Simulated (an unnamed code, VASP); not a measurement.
## Two plane-wave programs on NbAg3

```xyz
4
Lattice="0.0000 4.2196 0.0000 4.2196 0.0000 0.0000 2.1098 2.1098 -3.9487" Properties=species:S:1:pos:R:3 pbc="T T T"
Ag    2.1098    4.2196   -1.9743
Ag    4.2196    2.1098   -1.9743
Ag    2.1098    2.1098    0.0000
Nb    0.0000    0.0000    0.0000
```

The cell was built by a generator and needn't be a form met in nature.

Alike in both runs: functional r2SCAN; k mesh 5 × 5 × 5; no spin polarisation; Hubbard terms Nb d U = 2.89 eV.

The unnamed code relaxed the structure, and its values are those at the end. VASP's run is a single point on that final structure, the one shown.

|  | VASP | unnamed code |
| --- | --- | --- |
| version | VASP 6.6.1 | unnamed code |
| potentials or method | VASP PAW PBE potentials, release 64 (Ag, Nb_sv) | PAW plane waves |
| plane-wave cutoff (eV) | 520 | 500 |
| occupations | fermi-dirac, width 0.1 eV | fermi-dirac |
| valence electrons in the cell | 46 | 70 |

```csv
,VASP,unnamed code,unnamed code less VASP
gap on the k mesh at the Fermi level (eV),none,none,-
pressure (GPa),-0.9,0.0,+0.92
```

The programs project onto different local orbitals, so the same U acts differently. A gap of «none» marks a metal or a gap that the smearing closes. The two sets of potentials don't hold the same shells in valence. The unnamed code warned: «filled_band_counts_differ_across_k_points».

Caveats: the PAW data sets were made with another functional, which shifts forces and pressure a little (VASP); U without spin polarisation on a metal has little footing; the U is typed as a test and isn't derived for this compound.

How long it took:

|  | unnamed code | VASP |
| --- | --- | --- |
| wall time | 30 s | not given |
| run on | 1 thread | 1 core |
| processor | AMD EPYC 9R45 (Zen 5) | Intel Xeon Platinum 8375C (Ice Lake) |
| launch command | `dft run input.yaml --threads 1 --pin off --max-ram 2560MiB --backend cpu --events-out ev --progress --plain --runs-dir out` | `mpirun -np 1 vasp_std > vasp.out` |

Each run was timed once on a shared host, so it is rough. The unnamed code's time covers its whole relaxation, of 6 steps. The unnamed code was a development build. These times show the scale of the cost.
